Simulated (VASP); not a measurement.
These are PBE GGA, VASP's PBE PAW potentials (set 64) (plane waves; VASP 6.6.1) values and carry that method's errors.

VASP input:

### INCAR
```
LREAL=F   ! projection in real space or not
AMIX=0.05
SIGMA=0.05   ! width (eV)
LASPH=T   ! aspherical one-centre terms
ENCUT=400   ! plane-wave cut-off (eV)
ALGO=Normal   ! blocked Davidson
EDIFF=1E-6   ! SCF stop (eV)
SYSTEM=Na2S
GGA=PE
NELM=100
IMIX=4
ISIF=2   ! forces and stress, cell fixed
PREC=Accurate
ISMEAR=0
LWAVE=F
BMIX=1.0
LCHARG=F
```

### POSCAR
```
Na2S
1
    0.0000000000     3.3354000000     3.3354000000
    3.3354000000     0.0000000000     3.3354000000
    3.3354000000     3.3354000000     0.0000000000
Na S
2 1
Direct
  0.2500000000   0.2500000000   0.2500000000
  0.7500000000   0.7500000000   0.7500000000
  0.0000000000   0.0000000000   0.0000000000
```

File KPOINTS:
```
Automatic mesh
0
Gamma
5 5 5
0 0 0
```

POTCAR, in this order: Na_pv S (PBE.64 set). Program: vasp_std.

The run wrote:

File OSZICAR:
```
       N       E                     dE             d eps       ncg     rms          rms(c)
DAV:   1     0.134454448421E+03    0.13445E+03   -0.94360E+03   280   0.124E+03
DAV:   2     0.469620833705E-01   -0.13441E+03   -0.13091E+03   298   0.336E+02
DAV:   3    -0.106076098235E+02   -0.10655E+02   -0.10610E+02   340   0.941E+01
DAV:   4    -0.108290873465E+02   -0.22148E+00   -0.22124E+00   334   0.141E+01
DAV:   5    -0.108329940425E+02   -0.39067E-02   -0.39064E-02   366   0.195E+00    0.364E+00
DAV:   6    -0.106275244611E+02    0.20547E+00   -0.51266E-02   344   0.119E+00    0.338E+00
DAV:   7    -0.995424082244E+01    0.67328E+00   -0.27414E+00   302   0.778E+00    0.327E+00
DAV:   8    -0.995776441733E+01   -0.35236E-02   -0.51591E-02   280   0.165E+00    0.341E+00
DAV:   9    -0.996414522529E+01   -0.63808E-02   -0.66673E-03   334   0.739E-01    0.507E+00
DAV:  10    -0.996417295486E+01   -0.27730E-04   -0.81214E-02   280   0.265E+00    0.825E-01
DAV:  11    -0.996295410462E+01    0.12189E-02   -0.17782E-03   346   0.311E-01    0.814E-01
DAV:  12    -0.996339962551E+01   -0.44552E-03   -0.13283E-02   280   0.623E-01    0.550E-01
DAV:  13    -0.996314761530E+01    0.25201E-03   -0.20870E-03   298   0.238E-01    0.603E-01
DAV:  14    -0.996314373359E+01    0.38817E-05   -0.10001E-04   304   0.675E-02    0.474E-01
DAV:  15    -0.996314007562E+01    0.36580E-05   -0.18341E-06   354   0.100E-02    0.439E-01
DAV:  16    -0.996310201992E+01    0.38056E-04   -0.30039E-04   298   0.741E-02    0.200E-02
DAV:  17    -0.996310721935E+01   -0.51994E-05   -0.12024E-05   292   0.199E-02    0.998E-02
DAV:  18    -0.996310340525E+01    0.38141E-05   -0.20297E-06   260   0.661E-03    0.862E-02
DAV:  19    -0.996309910082E+01    0.43044E-05   -0.12846E-05   292   0.213E-02    0.127E-02
DAV:  20    -0.996309916283E+01   -0.62004E-07   -0.82549E-08   152   0.232E-03
   1 F= -.99630992E+01 E0= -.99630992E+01  d E =-.239875E-16
```

File OUTCAR:
```
------------------------ aborting loop because EDIFF is reached ----------------------------------------
  FORCE on cell =-STRESS in cart. coord.  units (eV):
  Direction    XX          YY          ZZ          XY          YZ          ZX
  --------------------------------------------------------------------------------------
  Total       -0.6170239     -0.6170239     -0.6170239     -0.0000000      0.0000000     -0.0000000
  in kB      -13.3210615    -13.3210615    -13.3210615     -0.0000000      0.0000000     -0.0000000
  external PRESSURE =     -13.3210615 kB  Pullay stress =       0.0000000 kB
  volume of cell :       74.21
      direct lattice vectors                 reciprocal lattice vectors
     0.000000000  3.335400000  3.335400000    -0.149907058  0.149907058  0.149907058
     3.335400000  0.000000000  3.335400000     0.149907058 -0.149907058  0.149907058
     3.335400000  3.335400000  0.000000000     0.149907058  0.149907058 -0.149907058
 POSITION                                       TOTAL-FORCE (eV/Angst)
 -----------------------------------------------------------------------------------
      1.66770      1.66770      1.66770        -0.000000     -0.000000     -0.000000
      5.00310      5.00310      5.00310         0.000000      0.000000      0.000000
      0.00000      0.00000      0.00000        -0.000000     -0.000000      0.000000
 -----------------------------------------------------------------------------------
    total drift:                                0.000000     -0.000000      0.000000
  FREE ENERGIE OF THE ION-ELECTRON SYSTEM (eV)
  ---------------------------------------------------
  free  energy   TOTEN  =        -9.9630991628 eV

  energy  without entropy=       -9.9630991628  energy(sigma->0) =       -9.96309916
```
(Selected blocks of OUTCAR.)

The compound is Na2S in the antifluorite structure. The cell was not relaxed at this level. The run is one of a series of settings (AMIX = 0.05, BMIX = 1.0, IMIX = 4 against the base run), some of them coarse on purpose.
